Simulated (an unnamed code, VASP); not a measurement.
**CdAu (CdAu in the L11 ordering): VASP beside the unnamed code**

One calculation is typed for both programs; each brings its own data sets. How far apart do they land? The cell is generated by rule, not measured, and may not be a known phase. The cell is taken from a series of runs on this material, whose earlier steps may have relaxed, scaled, displaced or heated it; both programs get it as it stands.

Calculated with the unnamed code; plane waves, with VASP 6.6.1 beside it; PBE.

The structure was built from a prototype and need not be the compound's stable phase.

## 1. Starting point

The structure is trigonal, space group R-3m (No. 166). Conventional cell: a = 3.084 Å, b = 3.084 Å, c = 14.187 Å, α = 90.00°, β = 90.00°, γ = 120.00°. Nearest to Au lie 6 Cd at 2.96 Å and 6 Au at 3.08 Å. Nearest to Cd lie 6 Au at 2.96 Å and 6 Cd at 3.08 Å. Farther neighbours are not listed.

## 2. VASP: relaxation of cell and atoms, PBE

The relaxed volume is the usual yardstick between codes: in a stiff, nearly cubic crystal its relative difference is about their pressure difference at one cell divided by the bulk modulus.

Lines of VASP's logs that name or quote its potential files are left out.

The input, INCAR:

```
SYSTEM = CdAu
PREC = Accurate
ENCUT = 500
EDIFF = 1E-07
NELM = 120
ISMEAR = 1
SIGMA = 0.2
LREAL = .FALSE.
ALGO = Normal
GGA = PE
NBANDS = 17
LASPH = .TRUE.
LORBIT = 11
LWAVE = .FALSE.
LCHARG = .FALSE.
ISIF = 3
IBRION = 2
NSW = 80
EDIFFG = -0.005
GGA_COMPAT = .FALSE.
NELMIN = 4
KPAR = 2
```

The input, POSCAR:

```
CdAu
1.0
    4.1840780000      2.0033930000      2.0033930000
    2.0033930000      4.1840780000      2.0033930000
    2.0033930000      2.0033930000      4.1840780000
Au Cd
1 1
Direct
    0.0000000000      0.0000000000      0.0000000000
    0.5000000000      0.5000000000      0.5000000000
```

The input, KPOINTS:

```
Automatic mesh
0
Gamma
12 12 12
0 0 0
```

The projector-augmented-wave data sets are Au and Cd (PBE family, release 64).

The run is started by

```
$ mpirun -np 2 vasp_std
```

Numbers of over 12 decimals in the logs are rounded to 6 here.

The program printed:

```text
[banner, memory and clock lines left out]
running    2 mpi-ranks, on    1 nodes
 distrk:  each k-point on    1 cores,    2 groups
 distr:  one band on    1 cores,    1 groups

 POSCAR found type information on POSCAR AuCd
 POSCAR found :  2 types and       2 ions
 LDA part: xc-table for (Slater+PW92), standard interpolation
 POSCAR, INCAR and KPOINTS ok, starting setup
 FFT: planning ... GRIDC
 FFT: planning ... GRID_SOFT
 FFT: planning ... GRID
 WAVECAR not read
 entering main loop
       N       E                     dE             d eps       ncg     rms          rms(c)
DAV:   1     0.144901047610E+03    0.14490E+03   -0.11793E+04  6674   0.125E+03
DAV:   2    -0.154971252122E+01   -0.14645E+03   -0.14064E+03  6653   0.312E+02
DAV:   3    -0.447108157289E+01   -0.29214E+01   -0.29134E+01  7588   0.504E+01
DAV:   4    -0.447967936735E+01   -0.85978E-02   -0.85969E-02  7115   0.242E+00
DAV:   5    -0.447974378171E+01   -0.64414E-04   -0.64414E-04  7465   0.229E-01    0.735E+00
DAV:   6    -0.418978394172E+01    0.28996E+00   -0.88844E-01  6636   0.866E+00    0.507E+00
DAV:   7    -0.416062666838E+01    0.29157E-01   -0.65731E-02  6955   0.280E+00    0.272E+00
DAV:   8    -0.415817424785E+01    0.24524E-02   -0.19695E-02  7341   0.134E+00    0.288E-01
DAV:   9    -0.415772593365E+01    0.44831E-03   -0.17144E-03  7028   0.393E-01    0.140E-01
DAV:  10    -0.415770264223E+01    0.23291E-04   -0.22799E-04  7177   0.111E-01    0.273E-02
DAV:  11    -0.415770865570E+01   -0.60135E-05   -0.60058E-06  7152   0.225E-02    0.799E-03
DAV:  12    -0.415770887950E+01   -0.22379E-06   -0.63565E-07  7154   0.604E-03    0.942E-04
DAV:  13    -0.415770894213E+01   -0.62635E-07   -0.32730E-08  3734   0.170E-03
   1 F= -.41577089E+01 E0= -.41579432E+01  d E =-.415771E+01
 curvature:   0.00 expect dE= 0.000E+00 dE for cont linesearch  0.000E+00
 trial: gam= 0.00000 g(F)=  0.257E-57 g(S)=  0.421E-03 ort = 0.000E+00 (trialstep = 0.100E+01)
 search vector abs. value=  0.421E-03
 bond charge predicted
       N       E                     dE             d eps       ncg     rms          rms(c)
DAV:   1    -0.416609270881E+01   -0.83838E-02   -0.15192E-01  6605   0.444E+00    0.621E-01
DAV:   2    -0.415829811309E+01    0.77946E-02   -0.22822E-02  6611   0.167E+00    0.212E-01
DAV:   3    -0.415788191110E+01    0.41620E-03   -0.82843E-04  7312   0.359E-01    0.171E-01
DAV:   4    -0.415780141099E+01    0.80500E-04   -0.75941E-05  6909   0.795E-02    0.636E-02
DAV:   5    -0.415778886394E+01    0.12547E-04   -0.11104E-05  7119   0.264E-02    0.563E-03
DAV:   6    -0.415778872492E+01    0.13902E-06   -0.52152E-07  7229   0.705E-03    0.198E-03
DAV:   7    -0.415778867471E+01    0.50215E-07   -0.59579E-08  3502   0.259E-03
   2 F= -.41577887E+01 E0= -.41580336E+01  d E =-.797326E-04
 trial-energy change:   -0.000080  1 .order   -0.000086   -0.000421    0.000249
 step:   0.6152(harm=  0.6279)  dis= 0.00000  next Energy=    -4.157837 (dE=-0.128E-03)
 bond charge predicted
       N       E                     dE             d eps       ncg     rms          rms(c)
DAV:   1    -0.415906731258E+01   -0.12786E-02   -0.22472E-02  6601   0.170E+00    0.236E-01
DAV:   2    -0.415790032349E+01    0.11670E-02   -0.34289E-03  6603   0.646E-01    0.794E-02
DAV:   3    -0.415784237170E+01    0.57952E-04   -0.12295E-04  7308   0.139E-01    0.637E-02
DAV:   4    -0.415783603256E+01    0.63391E-05   -0.11146E-05  6894   0.303E-02    0.249E-02
DAV:   5    -0.415783721719E+01   -0.11846E-05   -0.17596E-06  7083   0.106E-02    0.214E-03
DAV:   6    -0.415783742478E+01   -0.20759E-06   -0.81105E-08  4327   0.279E-03    0.901E-04
DAV:   7    -0.415783745197E+01   -0.27198E-07   -0.10913E-08  3311   0.108E-03
   3 F= -.41578375E+01 E0= -.41580784E+01  d E =-.128510E-03
 curvature:  -0.31 expect dE=-0.115E-05 dE for cont linesearch -0.183E-07
 trial: gam=-0.00307 g(F)=  0.448E-58 g(S)=  0.367E-05 ort = 0.496E-05 (trialstep = 0.923E+00)
 search vector abs. value=  0.364E-05
 reached required accuracy - stopping structural energy minimisation
```

Hardware: 2 MPI ranks of Intel Xeon Platinum 8375C at 2.90GHz (Ice Lake), shared host.

OUTCAR, selected parts (step 2):

```text
ion  position               nearest neighbor table
   1  0.000  0.000  0.000-   2 2.96   2 2.96   2 2.96   2 2.96   2 2.96   2 2.96
   2  0.500  0.500  0.500-   1 2.96   1 2.96   1 2.96   1 2.96   1 2.96   1 2.96

  LATTYP: Found a trigonal (rhomboedric) cell.
 ALAT       =     5.0530857637
 COS(alpha) =     0.8137601841

 Subroutine GETGRP returns: Found 12 space group operations
 (whereof 12 operations were pure point group operations)

The static configuration has the point symmetry D_3d.

 Found    189 irreducible k-points:

   k-points           NKPTS =    189   k-points in BZ     NKDIM =    189   number of bands    NBANDS=     17

   dimension x,y,z NGX =    40 NGY =   40 NGZ =   40
   dimension x,y,z NGXF=    80 NGYF=   80 NGZF=   80

   ENCUT  =  500.0 eV  36.75 Ry    6.06 a.u.   9.21  9.21  9.21*2*pi/ulx,y,z

   NELECT =      23.0000    total number of electrons

 k-points in reciprocal lattice and weights: Automatic mesh
   0.00000000  0.00000000  0.00000000       0.001
   0.08333333 -0.00000000 -0.00000000       0.003
   0.16666667 -0.00000000 -0.00000000       0.003
   0.25000000  0.00000000  0.00000000       0.003
   0.33333333 -0.00000000 -0.00000000       0.003
   0.41666667  0.00000000  0.00000000       0.003
   0.50000000  0.00000000  0.00000000       0.002
   0.08333333  0.08333333  0.00000000       0.003
   0.16666667  0.08333333  0.00000000       0.007
[...]
-0.41666667  0.50000000  0.41666667       0.003
   0.50000000  0.50000000  0.50000000       0.001

 average (electrostatic) potential at core
       1 -68.0582       2 -36.5803

 E-fermi :   5.6209

 k-point     1 :       0.0000    0.0000    0.0000
  band No.  band energies     occupation
    ...
      8       1.4529      2.00000
      9       1.4529      2.00000
     10       2.3618      2.00000
     11       2.3618      2.00000
     12       4.3537      2.00000
     13       7.0663     -0.00000
     14      18.6864      0.00000
     15      19.1749      0.00000
     16      19.1749      0.00000
     17      19.7876      0.00000

 k-point     2 :       0.0833   -0.0000   -0.0000
  band No.  band energies     occupation
    ...
      8       1.3879      2.00000
      9       1.5487      2.00000
     10       2.0621      2.00000
     11       2.3278      2.00000
     12       4.7642      2.00000
     13       7.1935     -0.00000
     14      17.5786      0.00000
     15      18.7888      0.00000
     16      18.8375      0.00000
     17      19.6541      0.00000

 k-point     3 :       0.1667   -0.0000   -0.0000
  band No.  band energies     occupation
    ...
      8       1.2613      2.00000
      9       1.5549      2.00000
     10       1.8209      2.00000
     11       2.2342      2.00000
     12       5.4987      1.84970
     13       7.7042     -0.00000
     14      14.8543      0.00000
     15      17.9488      0.00000
     16      18.2943      0.00000
     17      18.8150      0.00000

  Total       -0.0009398     -0.0009398     -0.0009398      0.0049884      0.0049884      0.0049884
  in kB       -0.0385316     -0.0385316     -0.0385316      0.2045194      0.2045194      0.2045194
  external PRESSURE =      -0.0385316 kB  Pullay stress =       0.0000000 kB

  energy-cutoff  :      500.00
  volume of cell :       39.08
      direct lattice vectors                 reciprocal lattice vectors
     4.189476161  2.006852523  2.006852523     0.346077438 -0.112086756 -0.112086756
     2.006852523  4.189476161  2.006852523    -0.112086756  0.346077438 -0.112086756
     2.006852523  2.006852523  4.189476161    -0.112086756 -0.112086756  0.346077438

 POSITION                                       TOTAL-FORCE (eV/Angst)
 -----------------------------------------------------------------------------------
      0.00000      0.00000      0.00000         0.000000     -0.000000     -0.000000
      4.10159      4.10159      4.10159        -0.000000      0.000000      0.000000
 -----------------------------------------------------------------------------------
    total drift:                               -0.000000      0.000000     -0.000000

  FREE ENERGIE OF THE ION-ELECTRON SYSTEM (eV)
  ---------------------------------------------------
  free  energy   TOTEN  =        -4.1578374520 eV

  energy  without entropy=       -4.1585602254  energy(sigma->0) =       -4.15807838

 reached required accuracy - stopping structural energy minimisation

 total charge
# of ion       s       p       d       tot
------------------------------------------
    1        0.551   0.294   8.749   9.594
    2        0.486   0.318   9.505  10.308
--------------------------------------------------
tot          1.037   0.611  18.254  19.902

[... 3 further parts left out ...]
```

## 3. The unnamed code: relaxation of cell and atoms, PBE

The unnamed code runs on its default PAW (the set named soft_2) files.

The same cell, functional, mesh and smearing now go to the unnamed code, which takes its cutoff from its data sets.

The input, input.yaml:

```yaml
crystal:
  lattice:
    - [4.1840782378, 2.0033928383, 2.0033928383]
    - [2.0033928383, 4.1840782378, 2.0033928383]
    - [2.0033928383, 2.0033928383, 4.1840782378]
  atoms:
    - { symbol: Au, position: [0.0, 0.0, 0.0] }
    - { symbol: Cd, position: [0.5, 0.5, 0.5] }
kpoints:
  mp_grid: { grid: [12, 12, 12] }
hamiltonian:
  xc: pbe
scf:
  occupations: { method: methfessel_paxton, width: 0.2 }
output:
  forces: true
  stress: true
  eigenvalues: true
relax:
  adjacent_minimum: "off"
  f_tol: 0.001
  max_steps: 60
  cell: { stress_tol: 0.01 }
```

The run is started by

```
$ dft run input.yaml --threads 4 --pin off --max-ram 8192MiB --backend cpu --events-out ev --progress --plain --runs-dir out
```

The program printed:

```text
basis.fft_grid_basis auto: the FFT boxes are laid along the combinations [[1, 0, -1], [0, 1, -1], [0, 0, 1]] of the cell's own vectors, 3.084, 3.084 and 5.053 Å long. The dense box has 24×24×36 points. Along the cell's own vectors, as sized, it would have 36×36×36, 2.25 times as many. Of the 12 symmetry operations that the crystal satisfies within crystal.symmetry.tolerance (time reversal apart; of a slab, those that [...]
Engine: dft, x86_64-unknown-linux-gnu
Pseudopotentials: kind: paw
Pseudopotential: Au, paw, valence charge 19, recommended cutoff 420 eV (normal), Au.paw
Pseudopotential: Cd, paw, valence charge 20, recommended cutoff 420 eV (normal), Cd.paw
Functional definition: PBE
  parameter kappa = 0.804
  parameter beta = 0.066725
  exchange = pbe_x(kappa = kappa, mu = beta*pi^2/3)
  correlation = pbe_c(beta = beta)
Crystal: 2 atoms, lattice volume = 38.951 Å³
Basis set: ecut = 420 eV, 759 PW (Γ), FFT grids on a1−a3, a2−a3, a3, exchange–correlation on 48×48×72 points (8 copies of the dense FFT grid, shifted against one another)
Bands: 24, of which v1, the nominal top of the filled ones, is band 20 counted from 1 (19 counted from 0)
Symmetry: 12 space group operations
Space group: R-3m (ITA 166), of the structure as read, at distance tolerance 3.4e-5 Å
k-points: 189 of 1728
Non-local potential: Au, projectors of the file, l = 0: 3, l = 1: 2, l = 2: 2, l = 3: 1
Non-local potential: Cd, projectors of the file, l = 0: 3, l = 1: 2, l = 2: 2, l = 3: 1
PAW form: soft (Blöchl's): semilocal exchange-correlation on the pseudo side does not see the compensation charge
PAW one-centre angular grid: Au, 590 points (default); XC on 64 Gauss nodes
PAW one-centre angular grid: Cd, 590 points (default); XC on 64 Gauss nodes
Initial density: superposition of atomic densities (neutral atoms: chi_scale 0, normalization atom), corrected by the library's trained network
Initial wavefunctions: pseudopotential atomic-orbital guess
Functional: x = pbe(κ = 0.804, μ = 0.219515), c = pbe(β = 0.066725)
SCF iter   1: F=—  HF=-21403.985079 eV  |F-HF|=—  |Δ(HF+E_count)|=         —  Δρ=1.80e-3  dr2=1.31e-3  ethr=1.77e-3  ⟨swp⟩=4.9  Hψ=16807  notcnv=0
preconditioner: auto → Kerker (q_TF=auto, 2.729 Å⁻¹)  [metal: Δε(μ)=0.097 eV  Ē_g=12.424 eV  σ=0.200 eV  W_gap=0.40  n_scr=16 (ndim 8)  ℏωp=28.5 eV  f_vac=0.000  D(μ)=0.51/eV (n_scr^D=2)]
SCF iter   2: F=—  HF=-21403.985700 eV  |F-HF|=—  |Δ(HF+E_count)|=   6.22e-4  S|Δr|=    0.00e0  Δρ=9.08e-4  dr2=3.92e-4  ethr=3.37e-6  ⟨swp⟩=2.5  Hψ=8731  notcnv=0
SCF iter   3: F=—  HF=-21403.985665 eV  |F-HF|=—  |Δ(HF+E_count)|=   3.57e-5  S|Δr|=    0.00e0  Δρ=3.34e-4  dr2=9.39e-5  ethr=1.00e-6  ⟨swp⟩=2.1  Hψ=5271  notcnv=0
SCF iter   4: F=—  HF=-21403.985650 eV  |F-HF|=—  |Δ(HF+E_count)|=   1.46e-5  S|Δr|=    0.00e0  Δρ=8.69e-5  dr2=7.05e-6  ethr=2.41e-7  ⟨swp⟩=1.6  Hψ=4692  notcnv=0
SCF iter   5: F=—  HF=-21403.985649 eV  |F-HF|=—  |Δ(HF+E_count)|=   1.06e-6  S|Δr|=    0.00e0  Δρ=4.81e-5  dr2=5.59e-7  ethr=1.81e-8  ⟨swp⟩=2.2  Hψ=7169  notcnv=0
SCF iter   6: F=-21403.985649 eV  HF=-21403.985649 eV  |F-HF|=4.79e-9  |Δ(HF+E_count)|=   1.56e-7  S|Δr|=    0.00e0  Δρ=8.84e-6  dr2=2.13e-8  ethr=2.56e-10  ⟨swp⟩=5.6  Hψ=18320  notcnv=0
SCF 1 converged in 6 iterations: F = -21403.985649 eV  dr2 = 2.13e-8
  greatest PAW one-centre occupation: 1.000 electrons in one spin orbital (limit 2), on the Au atom at site 0 (counted from 0), in its partial waves of l = 0
relax step   1: F+E_penalty+E_count = -21403.98564882 eV  Δ(F+E_penalty+E_count) = +0.000e0 eV  max|allowed force component| = 1.809e-28 eV/Å  Δτ_max = 0.0000 Å  P = -0.021 GPa  Ω = 38.951 Å³  (6 SCF iters, dr2 threshold 1.00e-7 eV, accepted)
[...]
relax step   2: F+E_penalty+E_count = -21403.98565707 eV  Δ(F+E_penalty+E_count) = -8.247e-6 eV  max|allowed force component| = 8.415e-29 eV/Å  Δτ_max = 0.0000 Å  P = +0.022 GPa  Ω = 38.935 Å³  energy of the carried Pulay correction = +6.475e-6 eV  (4 SCF iters, dr2 threshold 6.35e-9 eV, accepted)
[...]
relax step   3: F+E_penalty+E_count = -21403.98565448 eV  Δ(F+E_penalty+E_count) = +2.584e-6 eV  max|allowed force component| = 9.424e-28 eV/Å  Δτ_max = 0.0000 Å  P = +0.002 GPa  Ω = 38.944 Å³  energy of the carried Pulay correction = +3.031e-6 eV  (5 SCF iters, dr2 threshold 1.50e-9 eV, accepted)
[...]
relax step   4: F+E_penalty+E_count = -21403.98565196 eV  Δ(F+E_penalty+E_count) = +2.528e-6 eV  max|allowed force component| = 5.133e-28 eV/Å  Δτ_max = 0.0000 Å  P = +0.002 GPa  Ω = 38.944 Å³  stress off target by 3.58e-3 GPa  SCF on the basis re-selected at this cell (its energy is not comparable with the rows above)  (5 SCF iters)
basis re-selected at this cell: Δ(F+E_penalty+E_count) = +2.528e-6 eV, ΔP = +0.000 GPa vs the last step (what re-selecting the basis moved, of the pressure what is left beyond the Pulay correction that the steps carried, after the strain that the cell walked since its last selection, with what the two solves' SCF thresholds leave and, on support functions, any second-order correction that the steps lacked; it is no m [...]
SCF converged after 5 iterations
Stability not checked: this state was not tested for a lower state beside it, because cold or Methfessel-Paxton smearing, or corrected tetrahedra, fill the levels in a way that the test cannot read (fill_not_monotonic; see scf.lower_state_search)
Free energy (F): -21403.985652 eV
Harris-Foulkes:  -21403.985652 eV  (|F-HF|=3.64e-12)
Internal energy: -21403.986372 eV  (E = F + TS)
E sigma→0 (E₀):  -21403.985832 eV
Entropy (-TS):   0.000720 eV (0.360 meV/atom)
Fermi energy:    17.050889 eV
--- Per-component energies (eV) ---
  E_band       = -619.649509
  E_kinetic    = 1108.934994
  E_local      = -4659.086280  (includes V_loc(G=0)·N_el)
  E_nonlocal   = 106.327659
  E_hartree    = 2110.734235
  E_xc         = -405.021529
  E_vxc        = -497.241726  (∫ρ·V_xc dr)
  E_paw        = -13788.862675  (= ΣΔE_a)
  E_vpaw       = -900.054070  (= ΣTr[D̂ρ^β])
  E_aug_tail   = 0.001469  (compensation charges beyond the density's cutoff)
  E_ewald      = -5877.014245
  E_smearing   = 0.000720  (= −TS)
  E_closure    = -0.000000  (closes the sum)
  Σ components = -21403.985652   (vs F -21403.985652, Δ=0.00e0)
--- Forces (eV/Å), atoms counted from 1 ---
  atom   1  Au     0.00000000     0.00000000    -0.00000000
  atom   2  Cd     0.00000000    -0.00000000    -0.00000000
  max |Σ_I F_I| component: 1.13e-27 eV/Å
--- Stress (GPa, compression-positive) ---
        0.002429      -0.001149      -0.001149
       -0.001149       0.002429      -0.001149
       -0.001149      -0.001149       0.002429
  P = ⅓ Tr σ = 0.0024 GPa (0.024 kbar)
--- Band table (eV; the first three rows and the last of 189) ---
  k-point 0: bands = [... 16 lower, 12.8667, 13.7919, 13.7919, 15.7704, 18.5389, 29.7715, 30.4858, 30.4858]
  k-point 1: bands = [... 16 lower, 12.9631, 13.4876, 13.7570, 16.1870, 18.6626, 28.8862, 29.9913, 30.1256]
  k-point 2: bands = [... 16 lower, 12.9747, 13.2372, 13.6612, 16.9314, 19.1635, 26.2467, 29.3169, 29.6067]
  k-point 188: bands = [... 16 lower, 12.7731, 12.7731, 13.6424, 13.6424, 26.4085, 27.1330, 31.0215, 31.3547]
--- Relaxed structure (3 steps of the walk, 3 accepted, 1 SCFs on fresh bases) ---
  F+E_penalty+E_count = -21403.98565196 eV   max|allowed force component| = 5.133e-28 eV/Å   (the final SCF, on the basis selected at the relaxed cell)
  cell:  # Å, volume = 38.9440 Å³
    - [4.183058, 2.002076, 2.002076]
    - [2.002076, 4.183058, 2.002076]
    - [2.002076, 2.002076, 4.183058]
  atoms:
    - { symbol: Au, position: [0, 0, 0] }
    - { symbol: Cd, position: [0.500000, 0.500000, 0.500000] }
```

Run time: 5.1 s. Hardware: 4 threads of Intel Xeon Platinum 8488C (Sapphire Rapids), shared host; peak memory 0.53 GiB.

The column dr2 measures how far the density is from self-consistency, as an energy; F and HF (Harris–Foulkes) agree once it is small.

## 4. Comparison

Known differences besides the potentials themselves: the data sets hold 39 valence electrons in the unnamed code (on its default PAW (the set named soft_2) files) and 23 in VASP; the cutoff is 420 eV in the unnamed code and 500 eV in VASP; the unnamed code adds a Pulay correction to the stress that steers its cell, VASP none. Total energies have different zeros and are not compared.

The two programs side by side:

| quantity | unnamed code | VASP | difference |
| --- | --- | --- | --- |
| volume (Å³) | 38.94 | 39.08 | -0.34 % |
| edge a after relaxation, in the typed setting (Å) | 5.051 | 5.060 | -0.18 % |

## 5. Summary of results

```json
{"difference in volume (relaxation of cell and atoms, PBE)": "-0.34 %"}
```

What this shows: The difference in volume is -0.34 % (relaxation of cell and atoms, PBE), within the 1.2 % picked in this series as the mark of a large difference, as far as the stopping tolerances let one tell. The data sets hold unlike numbers of valence electrons (39 in the unnamed code and 23 in VASP), so part of the differences may come from the potentials. Such differences can come from data sets, numerical settings and the points named under the comparisons, not from the functional's error against experiment.

[Lines on the potential files, build, host, timing and source positions are cut from VASP's logs without a mark.]

[Logs are printed without paths, hosts, clocks, repeated set-up lines and the standing remarks that a program may print on its own settings, such as how far it seeks lower states.]

[Hosts, paths, dates, database ids (printed as entryN), source tags and the programs' standing remarks are cut or masked in the printed files.]

[VASP runs that did not converge can be left out without a line of their own.]
